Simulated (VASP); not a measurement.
**A VASP 6.6.1 single-point calculation on RbH**

INCAR

```
LASPH = .TRUE.
LREAL = .FALSE.
PREC = Accurate
METAGGA = R2SCAN
ALGO = Normal
ENCUT = 600
NSW = 0
IBRION = -1
LCHARG = .FALSE.
NELM = 62
ISIF = 2
SIGMA = 0.01
LWAVE = .FALSE.
EDIFF = 1E-7
NBANDS = 12
ISMEAR = 0
```

KPOINTS

```
KPOINTS created by Atomic Simulation Environment
0
Gamma
8 8 8
0 0 0
```

POSCAR

```
Rb H
 1.0000000000000000
     0.0000000000000000    2.9871106637999998    2.9871106637999998
     2.9871106637999998    0.0000000000000000    2.9871106637999998
     2.9871106637999998    2.9871106637999998    0.0000000000000000
 Rb  H
   1   1
Cartesian
  0.0000000000000000  0.0000000000000000  0.0000000000000000
  2.9871106637999998  2.9871106637999998  2.9871106637999998
```

The recommended PBE PAW datasets give the neutral cell 10 valence electrons.

Command

```
mpirun -np 1 vasp_std
```

OSZICAR

```
N       E                     dE             d eps       ncg     rms          rms(c)
DAV:   1     0.190449670008E+02    0.19045E+02   -0.51982E+03   696   0.837E+02
DAV:   2    -0.192282238376E+02   -0.38273E+02   -0.37188E+02   812   0.140E+02
DAV:   3    -0.215421882354E+02   -0.23140E+01   -0.23083E+01  1020   0.291E+01
DAV:   4    -0.215796623385E+02   -0.37474E-01   -0.37466E-01   900   0.347E+00
DAV:   5    -0.215806788857E+02   -0.10165E-02   -0.10165E-02   988   0.358E-01    0.365E+00
DAV:   6    -0.180449205110E+02    0.35358E+01   -0.89939E-01   892   0.524E+00    0.233E+00
DAV:   7    -0.178748854280E+02    0.17004E+00   -0.86083E-01   836   0.410E+00    0.902E-01
DAV:   8    -0.178824377702E+02   -0.75523E-02   -0.71302E-02   784   0.147E+00    0.509E-01
DAV:   9    -0.178904960182E+02   -0.80582E-02   -0.14464E-02   788   0.107E+00    0.354E-01
DAV:  10    -0.178873265556E+02    0.31695E-02   -0.48758E-03   788   0.481E-01    0.302E-02
DAV:  11    -0.178873968023E+02   -0.70247E-04   -0.27011E-04   836   0.135E-01    0.154E-02
DAV:  12    -0.178873905668E+02    0.62355E-05   -0.10740E-05   976   0.189E-02    0.376E-03
DAV:  13    -0.178873902767E+02    0.29007E-06   -0.23427E-06   824   0.938E-03    0.201E-03
DAV:  14    -0.178873902774E+02   -0.69303E-09   -0.12203E-07   840   0.213E-03
   1 F= -.17887390E+02 E0= -.17887390E+02  d E =-.407879E-17
```

From OUTCAR

```
k-points           NKPTS =     29   k-points in BZ     NKDIM =     29   number of bands    NBANDS=     12

   NELECT =      10.0000    total number of electrons

   dimension x,y,z NGX =    36 NGY =   36 NGZ =   36
   dimension x,y,z NGXF=    72 NGYF=   72 NGZF=   72

  energy-cutoff  :      600.00
  volume of cell :       53.31
      direct lattice vectors                 reciprocal lattice vectors
     0.000000000  2.987110664  2.987110664    -0.167385831  0.167385831  0.167385831
     2.987110664  0.000000000  2.987110664     0.167385831 -0.167385831  0.167385831
     2.987110664  2.987110664  0.000000000     0.167385831  0.167385831 -0.167385831

 k-points in reciprocal lattice and weights: KPOINTS created by Atomic Simulation Env
   0.00000000  0.00000000  0.00000000       0.002
   0.12500000  0.00000000  0.00000000       0.016
   0.25000000  0.00000000  0.00000000       0.016
   0.37500000  0.00000000  0.00000000       0.016
   0.50000000  0.00000000  0.00000000       0.008
   0.12500000  0.12500000  0.00000000       0.012
   0.25000000  0.12500000  0.00000000       0.047
   0.37500000  0.12500000  0.00000000       0.047
   ...

 E-fermi :  -1.2037

 k-point     1 :       0.0000    0.0000    0.0000
  band No.  band energies     occupation
      1     -28.2492      2.00000
      2     -11.5821      2.00000
      3     -11.5821      2.00000
      4     -11.5821      2.00000
      5      -3.1108      2.00000
      6       6.1428      0.00000
      7       6.2065      0.00000
      8       6.2065      0.00000
      9       6.2065      0.00000
     10       8.2511      0.00000
     11       8.2511      0.00000
     12      10.1286      0.00000

 k-point     2 :       0.1250    0.0000    0.0000
  band No.  band energies     occupation
      1     -28.2428      2.00000
      2     -11.6679      2.00000
      3     -11.5908      2.00000
      4     -11.5908      2.00000
      5      -2.8841      2.00000
      6       5.2836      0.00000
      7       6.1551      0.00000
      8       6.3075      0.00000
      9       6.3075      0.00000
     10       7.8399      0.00000
     11       7.8399      0.00000
     12      10.8929      0.00000

 k-point     3 :       0.2500    0.0000    0.0000
  band No.  band energies     occupation
      1     -28.2273      2.00000
      2     -11.8648      2.00000
      3     -11.6116      2.00000
      4     -11.6116      2.00000
      5      -2.3001      2.00000
      6       3.8009      0.00000
      7       6.1613      0.00000
      8       6.1613      0.00000
      9       6.3219      0.00000
     10       7.8955      0.00000
     11       7.8955      0.00000
     12      12.5331      0.00000

 k-point     4 :       0.3750    0.0000    0.0000
  band No.  band energies     occupation
      1     -28.2118      2.00000
      2     -12.0492      2.00000
      3     -11.6322      2.00000
      4     -11.6322      2.00000
      5      -1.6120      2.00000
      6       2.5788      0.00000
      7       5.7510      0.00000
      8       5.7510      0.00000
      9       6.8748      0.00000
     10       8.8422      0.00000
     11       8.8422      0.00000
     12      11.5166      0.00000

 ...

  Total        0.0693242      0.0693242      0.0693242      0.0000000      0.0000000     -0.0000000
  in kB        2.0835869      2.0835869      2.0835869      0.0000000      0.0000000     -0.0000000
  external PRESSURE =       2.0835869 kB  Pullay stress =       0.0000000 kB

 POSITION                                       TOTAL-FORCE (eV/Angst)
 -----------------------------------------------------------------------------------
      0.00000      0.00000      0.00000         0.000000      0.000000      0.000000
      2.98711      2.98711      2.98711         0.000000      0.000000     -0.000000
 -----------------------------------------------------------------------------------
    total drift:                               -0.000000      0.000000      0.000000

  FREE ENERGIE OF THE ION-ELECTRON SYSTEM (eV)
  ---------------------------------------------------
  free  energy   TOTEN  =       -17.8873902774 eV

  energy  without entropy=      -17.8873902774  energy(sigma->0) =      -17.88739028
```

It converged. Results: gap between bands v and c on the k mesh 3.32 eV; least direct gap on the k mesh 3.32 eV; pressure 0.2 GPa. Band v is the last that the valence electrons fill when counted band by band, and c is the next.

On sound settings r²SCAN gives a gap of 3.32 eV on its mesh and a pressure of 0.2 GPa for the intended cell.

The run took about 76 s on one core of a shared host (Intel Xeon Platinum 8488C) and held 0.22 GiB at most.
